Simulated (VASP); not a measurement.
# LiIn2Sn2 (a cell with a defect) in VASP: further runs

The runs below take LiIn2Sn2 (a cell with a defect) through single point, with PBE.

Everything below comes from runs of VASP 6.6.1. Logs are shortened: lines on timing, memory, paths and dates and some standing lists are left out, and cuts for length are marked.

## 1. The crystal as given

The cell holds a defect, 5 atoms: a = 8.136 Å, b = 4.707 Å, c = 4.726 Å, α = 59.71°, β = 107.42°, γ = 107.28°.

The cell was built by a generator and needn't be a form met in nature.

## 2. Single point, PBE

Contents of INCAR:

```
PREC = Accurate
ENCUT = 520
EDIFF = 1E-6
ISMEAR = 1
SIGMA = 0.15
LREAL = False
LASPH = True
NELM = 100
ALGO = Normal
ISIF = 2
LWAVE = False
LCHARG = False
GGA = PE
NBANDS = 36
```

Contents of KPOINTS:

```
Automatic mesh
0
Gamma
  2 4 4
```

Contents of POSCAR:

```
LiIn2Sn2
1.0
   -6.6737020000      3.2802870000      3.3006450000
    3.3449390000      0.0044360000      3.3123840000
    3.3564010000      3.3264120000     -0.0070260000
Li Sn In
1 2 2
Direct
    0.2454163319      0.8154331581      0.7516275000
    0.0046647301      0.9990216252      0.0098014577
    0.4965551245      0.5070880755      0.5069195390
    0.1268967150      0.3816609528      0.3869401347
    0.6333336084      0.8983988780      0.8587356888
```

Potentials or basis: VASP PAW PBE potentials, release 64 (Li_sv, Sn_d, In_d).

Started as:

```sh
$ cat potpaw_PBE.64/Li_sv/POTCAR potpaw_PBE.64/Sn_d/POTCAR potpaw_PBE.64/In_d/POTCAR > POTCAR
$ mpirun -np 1 vasp_std > vasp.out
```

OUTCAR:

```text
PREC = Accurate
   ENCUT = 520
   EDIFF = 1E-6
   ISMEAR = 1
   LREAL = False
   LASPH = True
   NELM = 100
   ISIF = 2
   GGA = PE

 ion  position               nearest neighbor table
   1  0.245  0.815  0.752-   4 2.63   4 2.91   5 2.98   4 3.07   2 3.09   3 3.13
   2  0.005  0.999  0.010-   4 2.84   5 2.84   4 2.87   4 2.92   1 3.09
   3  0.497  0.507  0.507-   4 2.82   5 2.86   5 2.86   5 3.02   1 3.13
   4  0.127  0.382  0.387-   1 2.63   3 2.82   2 2.84   2 2.87   1 2.91   2 2.92   1 3.07
   5  0.633  0.898  0.859-   2 2.84   3 2.86   3 2.86   1 2.98   3 3.02

  LATTYP: Found a triclinic cell.
 ALAT       =     8.0932616242
 B/A-ratio  =     1.1547840552
 C/A-ratio  =     0.5802584463
 COS(alpha) =     0.0007818608
 COS(beta)  =     0.2887961008
 COS(gamma) =     0.8638853964

  Lattice vectors:

 A1 = (  -3.3173010000,   6.6066990000,   3.2936190000)
 A2 = (   0.0276380000,   6.6111350000,   6.6060030000)
 A3 = (   0.0114620000,   3.3219760000,  -3.3194100000)

Analysis of symmetry for initial positions (statically):
=====================================================================
 Subroutine PRICEL returns:
 Original cell was already a primitive cell.

 Routine SETGRP: Setting up the symmetry group for a
 triclinic supercell.

 Subroutine GETGRP returns: Found  1 space group operations
 (whereof  1 operations were pure point group operations)
 out of a pool of  2 trial point group operations.

The static configuration has the point symmetry C_1 .

Analysis of symmetry for dynamics (positions and initial velocities):
=====================================================================
 Subroutine PRICEL returns:
 Original cell was already a primitive cell.

 Routine SETGRP: Setting up the symmetry group for a
 triclinic supercell.

 Subroutine GETGRP returns: Found  1 space group operations
 (whereof  1 operations were pure point group operations)
 out of a pool of  2 trial point group operations.

The dynamic configuration has the point symmetry C_1 .

 Subroutine INISYM returns: Found  1 space group operations
 (whereof  1 operations are pure point group operations),
 and found     1 'primitive' translations

----------------------------------------------------------------------------------------

                                     Primitive cell

  volume of cell :     146.7557

  direct lattice vectors                    reciprocal lattice vectors
    -6.673702000  3.280287000  3.300645000    -0.075079784  0.075916586  0.075716020
     3.344939000  0.004436000  3.312384000     0.074970537 -0.075168460  0.226290664
     3.356401000  3.326412000 -0.007026000     0.073938728  0.225860554 -0.074967894

  length of vectors
     8.135898144  4.707496612  4.725515192     0.130893918  0.249956683  0.249198937

  position of ions in fractional coordinates (direct lattice)
     0.245416332  0.815433158  0.751627500
     0.004664730  0.999021625  0.009801458
     0.496555124  0.507088076  0.506919539
     0.126896715  0.381660953  0.386940135
     0.633333608  0.898398878  0.858735689

  ion indices of the primitive-cell ions
   primitive index   ion index
                 1           1
                 2           2
                 3           3
                 4           4
                 5           5

----------------------------------------------------------------------------------------

 KPOINTS: Automatic mesh

Automatic generation of k-mesh.
 Grid dimensions read from file:
 generate k-points for:    2    4    4

 Generating k-lattice:

  Cartesian coordinates                     Fractional coordinates (reciprocal lattice)
    -0.037539892  0.037958293  0.037858010     0.500000000  0.000000000  0.000000000
     0.018742634 -0.018792115  0.056572666     0.000000000  0.250000000 -0.000000000
     0.018484682  0.056465138 -0.018741973     0.000000000  0.000000000  0.250000000

  Length of vectors
     0.065446959  0.062489171  0.062299734

  Shift w.r.t. Gamma in fractional coordinates (k-lattice)
     0.000000000  0.000000000  0.000000000

 Subroutine IBZKPT returns following result:
 ===========================================

 Found     20 irreducible k-points:

 Following reciprocal coordinates:
            Coordinates               Weight
  0.000000  0.000000  0.000000      1.000000
  0.500000  0.000000 -0.000000      1.000000
 -0.000000  0.250000  0.000000      2.000000
  0.500000  0.250000 -0.000000      2.000000
 -0.000000  0.500000  0.000000      1.000000
  0.500000  0.500000 -0.000000      1.000000
[... 12 lines left out ...]
 -0.000000  0.500000  0.500000      1.000000
  0.500000  0.500000  0.500000      1.000000
   k-points           NKPTS =     20   k-points in BZ     NKDIM =     20   number of bands    NBANDS=     36
   number of dos      NEDOS =    301   number of ions     NIONS =      5
   total plane-waves  NPLWV =  82944
   dimension x,y,z NGX =    64 NGY =   36 NGZ =   36
   dimension x,y,z NGXF=   128 NGYF=   72 NGZF=   72
   ions per type =               1   2   2
   NGX,Y,Z   is equivalent  to a cutoff of  13.08, 12.71, 12.66 a.u.
   NGXF,Y,Z  is equivalent  to a cutoff of  26.16, 25.43, 25.33 a.u.
 SYSTEM =  unknown system
   PREC   = accura    normal or accurate (medium, high low for compatibility)
   ISTART =      0    job   : 0-new  1-cont  2-samecut
   ICHARG =      2    charge: 1-file 2-atom 10-const
   ISPIN  =      1    spin polarized calculation?
   LNONCOLLINEAR =      F non collinear calculations
   LSORBIT =      F    spin-orbit coupling
   LASPH  =      T    aspherical Exc in radial PAW
   ENCUT  =  520.0 eV  38.22 Ry    6.18 a.u.  15.13  8.75  8.79*2*pi/ulx,y,z
   NELM   =    100;   NELMIN=  2; NELMDL= -5     # of ELM steps
   EDIFF  = 0.1E-05   stopping-criterion for ELM
   LREAL  =      F    real-space projection
   EDIFFG = 0.1E-04   stopping-criterion for IOM
   NSW    =      0    number of steps for IOM
   IBRION =     -1    ionic relax: 0-MD 1-quasi-New 2-CG
   NFREE  =      0    steps in history (QN), initial steepest desc. (CG)
   ISIF   =      2    stress and relaxation
   ISYM   =      2    0-nonsym 1-usesym 2-fastsym
   POTIM  = 0.5000    time-step for ionic-motion
   TEBEG  =    0.0;   TEEND  =   0.0 temperature during run
   PSTRESS=    0.0 pullay stress
   NELECT =      57.0000    total number of electrons
   NUPDOWN=      -1.0000    fix difference up-down
   EMIN   =  10.00;   EMAX   =-10.00  energy-range for DOS
   EFERMI =   0.00;   METHOD = LEGACY
   ISMEAR =     1;   SIGMA  =   0.15  broadening in eV -4-tet -1-fermi 0-gaus
   EFERMI_NEDOS =   21; number of points for ismear=-14 and -15
   IALGO  =     38    algorithm
   IMIX   =      4    mixing-type and parameters
     AMIX     =   0.40;   BMIX     =  1.00
     AMIX_MAG =   1.60;   BMIX_MAG =  1.00
  volume/ion in A,a.u.               =      29.35       198.07
  Fermi-wavevector in a.u.,A,eV,Ry     =   1.194450  2.257184 19.411594  1.426712
  Thomas-Fermi vector in A             =   2.330440
   LORBIT       =      0    0 simple, 1 ext, 2 COOP (PROOUT), +10 PAW based schemes
   GGA     = PE    functional components
   LHFCALC =     F    Hartree Fock is set to
   AEXX    =    0.0000 exact exchange contribution
   IVDW    =     0    specifies the selected vdW correction
   LEPSILON=     F    determine dielectric tensor
   LRPA    =     F    only Hartree local field effects (RPA)
 non-spin polarized calculation
 Methfessel and Paxton  Order N= 1 SIGMA  =   0.15
  energy-cutoff  :      520.00
  volume of cell :      146.76
 maximum number of plane-waves:      3970
 NGX is ok and might be reduce to    64
   NGX = 31   NGY = 17   NGZ = 17

 number of electron      57.0000000 magnetization

 Free energy of the ion-electron system (eV)
  ---------------------------------------------------
  ext. energy  EPLUGINS =         0.00000000
  ---------------------------------------------------
  free energy    TOTEN  =       -14.83758644 eV

  energy without entropy =      -14.83843409  energy(sigma->0) =      -14.83786899

 E-fermi :   4.8589     XC(G=0):  -8.8556

 val. band max:        4.8390976935   @ k =   0.5000  -0.0000   0.5000
 cond. band min:       4.8959322811   @ k =  -0.0000   0.5000   0.5000
 fundamental gap:      0.0568345876
 Fermi energy:         4.8588778284

 k-point     1 :       0.0000    0.0000    0.0000
  band No.  band energies     occupation
      1     -42.0389      2.00000
      2     -16.2809      2.00000
      3     -16.2777      2.00000
      4     -16.2663      2.00000
      5     -16.2513      2.00000
      6     -16.2432      2.00000
[... 28 lines left out ...]
     35       8.2474      0.00000
     36       8.7242      0.00000

 k-point     2 :       0.5000    0.0000   -0.0000
  band No.  band energies     occupation
      1     -42.0389      2.00000
      2     -16.2809      2.00000
      3     -16.2777      2.00000
      4     -16.2663      2.00000
      5     -16.2513      2.00000
      6     -16.2432      2.00000
[... 28 lines left out ...]
     35       9.1868      0.00000
     36       9.8908      0.00000

 k-point     3 :      -0.0000    0.2500    0.0000
  band No.  band energies     occupation
      1     -42.0389      2.00000
      2     -16.2809      2.00000
      3     -16.2772      2.00000
      4     -16.2652      2.00000
      5     -16.2508      2.00000
      6     -16.2432      2.00000
[... 28 lines left out ...]
     35       9.5017      0.00000
     36       9.7965      0.00000

 k-point     4 :       0.5000    0.2500   -0.0000
  band No.  band energies     occupation
      1     -42.0389      2.00000
      2     -16.2809      2.00000
      3     -16.2772      2.00000
      4     -16.2652      2.00000
      5     -16.2508      2.00000
      6     -16.2432      2.00000
[... 28 lines left out ...]
     35       9.7997      0.00000
     36      10.0912      0.00000

 k-point     5 :      -0.0000    0.5000    0.0000
  band No.  band energies     occupation
      1     -42.0389      2.00000
      2     -16.2815      2.00000
      3     -16.2763      2.00000
      4     -16.2642      2.00000
      5     -16.2504      2.00000
      6     -16.2430      2.00000
[... 499 lines left out ...]
 k-point    18 :       0.5000    0.2500    0.5000
  band No.  band energies     occupation
      1     -42.0389      2.00000
      2     -16.2808      2.00000
      3     -16.2758      2.00000
      4     -16.2647      2.00000
      5     -16.2512      2.00000
      6     -16.2426      2.00000
[... 28 lines left out ...]
     35       9.5605      0.00000
     36      10.4898      0.00000

 k-point    19 :      -0.0000    0.5000    0.5000
  band No.  band energies     occupation
      1     -42.0389      2.00000
      2     -16.2796      2.00000
      3     -16.2768      2.00000
      4     -16.2647      2.00000
      5     -16.2523      2.00000
      6     -16.2416      2.00000
[... 28 lines left out ...]
     35      10.6773      0.00000
     36      12.7494      0.00000

 k-point    20 :       0.5000    0.5000    0.5000
  band No.  band energies     occupation
      1     -42.0389      2.00000
      2     -16.2795      2.00000
      3     -16.2768      2.00000
      4     -16.2647      2.00000
      5     -16.2523      2.00000
      6     -16.2415      2.00000
[... 28 lines left out ...]
     35       9.8116      0.00000
     36      10.1314      0.00000

------------------------ aborting loop because EDIFF is reached ----------------------------------------

  FORCE on cell =-STRESS in cart. coord.  units (eV):
  Direction    XX          YY          ZZ          XY          YZ          ZX
  --------------------------------------------------------------------------------------
  -------------------------------------------------------------------------------------
  Total        0.7319833      1.1556234      1.3415336     -0.9455075      0.3289115      0.6581695
  in kB        7.9912887     12.6162992     14.6459388    -10.3223986      3.5908294      7.1854406
  external PRESSURE =      11.7511756 kB  Pullay stress =       0.0000000 kB

 VOLUME and BASIS-vectors are now :
 -----------------------------------------------------------------------------
  energy-cutoff  :      520.00
  volume of cell :      146.76
      direct lattice vectors                 reciprocal lattice vectors
    -6.673702000  3.280287000  3.300645000    -0.075079784  0.075916586  0.075716020
     3.344939000  0.004436000  3.312384000     0.074970537 -0.075168460  0.226290664
     3.356401000  3.326412000 -0.007026000     0.073938728  0.225860554 -0.074967894

 POSITION                                       TOTAL-FORCE (eV/Angst)
 -----------------------------------------------------------------------------------
      3.61250      3.30888      3.50578        -0.339639      0.263762     -0.244874
      3.34343      0.05234      3.32447         0.354362     -0.140363     -0.048040
      0.08374      3.31732      3.31506        -0.249653     -0.223000      0.248153
      1.72849      1.70507      1.68033         0.214168     -0.306261      0.077892
      1.66067      4.93801      5.06022         0.020763      0.405863     -0.033131
 -----------------------------------------------------------------------------------
    total drift:                                0.000138      0.000688     -0.000079

  FREE ENERGIE OF THE ION-ELECTRON SYSTEM (eV)
  ---------------------------------------------------
  free  energy   TOTEN  =       -14.8375864370 eV

  energy  without entropy=      -14.8384340891  energy(sigma->0) =      -14.83786899
```

It took 1.7 min on 1 thread of Intel Xeon Platinum 8259CL at 2.50GHz (Skylake/Cascade Lake), shared host; peak memory 0.32 GiB.

What came out:

```yaml
Free_energy: -14.8376 eV
Largest_force: 0.495 eV/Å
Band_gap_on_the_k_mesh: none (metal or under the smearing width)
```

Forces in eV/Å, atoms in the order of the input:
```
Li  -0.340  0.264 -0.245
Sn   0.354 -0.140 -0.048
Sn  -0.250 -0.223  0.248
In   0.214 -0.306  0.078
In   0.021  0.406 -0.033
```

Caveat: the k mesh is coarse (spacing up to 0.41 Å⁻¹), so the values aren't converged; the cutoff is under 1.25 times the usual one of these potentials, so pressure, stress and relaxed cells hold a basis-set (Pulay) error.

## 3. Single point, PBE

Contents of INCAR:

```
SYSTEM = LiIn2Sn2
PREC = Accurate
ENCUT = 520
EDIFF = 1E-6
ISMEAR = 1
SIGMA = 0.15
LREAL = .False.
LASPH = .True.
NELM = 100
ALGO = Fast
ISIF = 2
LWAVE = .False.
LCHARG = .False.
GGA = PE
NBANDS = 36
```

Contents of KPOINTS:

```
Automatic mesh
0
Gamma
  2 4 4
  0 0 0
```

Contents of POSCAR:

```
LiIn2Sn2
1.0
   -6.6737020000      3.2802870000      3.3006450000
    3.3449390000      0.0044360000      3.3123840000
    3.3564010000      3.3264120000     -0.0070260000
Li Sn In
1 2 2
Direct
    0.2516955807      0.8172870292      0.7879645616
   -0.0010283820      1.0005605114      0.0063058640
    0.4950425302      0.5060604677      0.5025972548
    0.1266160477      0.3863960716      0.3863919959
    0.6406849269      0.8930233296      0.8651706739
```

Potentials or basis: VASP PAW PBE potentials, release 64 (Li_sv, Sn_d, In_d).

Started as:

```sh
$ cat potpaw_PBE.64/Li_sv/POTCAR potpaw_PBE.64/Sn_d/POTCAR potpaw_PBE.64/In_d/POTCAR > POTCAR
$ mpirun -np 1 vasp_std > vasp.out
```

It took 5.4 min on 1 thread of Intel Xeon Platinum 8259CL at 2.50GHz (Skylake/Cascade Lake), shared host; peak memory 0.33 GiB.

The run converged. Its results:

| Property | Result |
| --- | --- |
| Free energy | -14.8377 eV |
| Largest force | 0.533 eV/Å |
| Band gap on the k mesh | none (metal or under the smearing width) |

Forces in eV/Å, atoms in the order of the input:
```
Li  -0.381  0.138 -0.128
Sn   0.024  0.234  0.331
Sn  -0.318 -0.040  0.258
In   0.275 -0.237 -0.122
In   0.400 -0.095 -0.339
```

Levels at points of the mesh, in eV from the Fermi level:
| k point | band 25 | band 26 | band 27 | band 28 | band 29 | band 30 | band 31 | band 32 | band 33 | band 34 |
| --- | --- | --- | --- | --- | --- | --- | --- | --- | --- | --- |
| (0.00, 0.00, 0.00) | -0.38 | -0.18 | 0.57 | 0.80 | 0.89 | 1.05 | 1.14 | 2.37 | 2.55 | 3.06 |
| (0.50, 0.00, 0.00) | -2.91 | -0.10 | 0.23 | 0.28 | 0.45 | 1.16 | 1.34 | 2.99 | 3.06 | 3.88 |
| (0.00, 0.50, 0.00) | -4.67 | -2.36 | -2.00 | -1.34 | -0.73 | 1.54 | 2.12 | 3.66 | 4.11 | 4.82 |
| (0.50, 0.50, 0.00) | -5.00 | -1.74 | -1.70 | -0.31 | -0.01 | 0.75 | 1.33 | 1.36 | 3.28 | 3.79 |
| (0.00, 0.00, 0.50) | -4.46 | -2.33 | -2.07 | -1.30 | -0.76 | 1.56 | 2.03 | 3.73 | 4.08 | 4.74 |
| (0.50, 0.00, 0.50) | -4.81 | -1.72 | -1.68 | -0.30 | 0.01 | 0.73 | 1.31 | 1.38 | 3.32 | 3.69 |
| (0.00, 0.50, 0.50) | -4.91 | -1.76 | -1.61 | -0.29 | 0.06 | 0.72 | 1.43 | 1.48 | 3.05 | 3.44 |
| (0.50, 0.50, 0.50) | -4.67 | -2.41 | -1.98 | -1.43 | -0.68 | 1.57 | 2.09 | 3.99 | 4.14 | 4.77 |

Caveat: the k mesh is coarse (spacing up to 0.41 Å⁻¹), so the values aren't converged; the cutoff is under 1.25 times the usual one of these potentials, so pressure, stress and relaxed cells hold a basis-set (Pulay) error.

## 4. Single point, PBE

Contents of INCAR:

```
SYSTEM = LiIn2Sn2
ALGO = Normal ; EDIFF = 1E-6
ENCUT = 520 ; GGA = PE
ISIF = 2 ; ISMEAR = 1
LASPH = .TRUE. ; LCHARG = .FALSE.
LREAL = .FALSE. ; LWAVE = .FALSE.
NBANDS = 36 ; NELM = 100
PREC = Accurate ; SIGMA = 0.15
```

Contents of KPOINTS:

```
k-points
0
G
  2 4 4
  0 0 0
```

Contents of POSCAR:

```
LiIn2Sn2
1.0
   -6.6737020000      3.2802870000      3.3006450000
    3.3449390000      0.0044360000      3.3123840000
    3.3564010000      3.3264120000     -0.0070260000
Li Sn In
1 2 2
Direct
    0.2728452608      0.7843613588      0.8285455353
   -0.0054449912      1.0040413088      0.0037551592
    0.4947105783      0.5060929220      0.4967398185
    0.1248534574      0.3913676297      0.3851145678
    0.6460785342      0.8864094937      0.8726883112
```

Started as:

```sh
$ cat potpaw_PBE.64/Li_sv/POTCAR potpaw_PBE.64/Sn_d/POTCAR potpaw_PBE.64/In_d/POTCAR > POTCAR
$ mpirun -np 1 vasp_std > vasp.out
```

Wall time 1.9 min (1 thread of Intel Xeon Platinum 8259CL at 2.50GHz (Skylake/Cascade Lake), shared host); peak memory 0.32 GiB.

It converged, with:

```yaml
Free_energy: -14.8190 eV
Largest_force: 0.981 eV/Å
Band_gap_on_the_k_mesh: none (metal or under the smearing width)
```

Forces on the atoms (eV/Å):
```
Li  -0.181 -0.259  0.082
Sn  -0.345  0.551  0.701
Sn  -0.260  0.203  0.150
In   0.155  0.023 -0.388
In   0.631 -0.518 -0.545
```

Levels at points of the mesh, in eV from the Fermi level:
| k point | band 27 | band 28 | band 29 | band 30 | band 31 | band 32 |
| --- | --- | --- | --- | --- | --- | --- |
| (0.00, 0.00, 0.00) | 0.55 | 0.70 | 0.92 | 1.08 | 1.13 | 2.39 |
| (0.50, 0.00, 0.00) | 0.25 | 0.28 | 0.33 | 1.19 | 1.36 | 3.07 |
| (0.00, 0.50, 0.00) | -2.10 | -1.26 | -0.82 | 1.57 | 2.01 | 3.82 |
| (0.50, 0.50, 0.00) | -1.70 | -0.39 | 0.02 | 0.71 | 1.27 | 1.33 |
| (0.00, 0.00, 0.50) | -2.12 | -1.24 | -0.78 | 1.57 | 2.06 | 3.73 |
| (0.50, 0.00, 0.50) | -1.68 | -0.38 | 0.06 | 0.74 | 1.25 | 1.37 |
| (0.00, 0.50, 0.50) | -1.63 | -0.35 | 0.07 | 0.67 | 1.37 | 1.43 |
| (0.50, 0.50, 0.50) | -2.02 | -1.34 | -0.75 | 1.55 | 2.05 | 4.01 |

Caveat: the k mesh is coarse (spacing up to 0.41 Å⁻¹), so the values aren't converged; the cutoff is under 1.25 times the usual one of these potentials, so pressure, stress and relaxed cells hold a basis-set (Pulay) error.
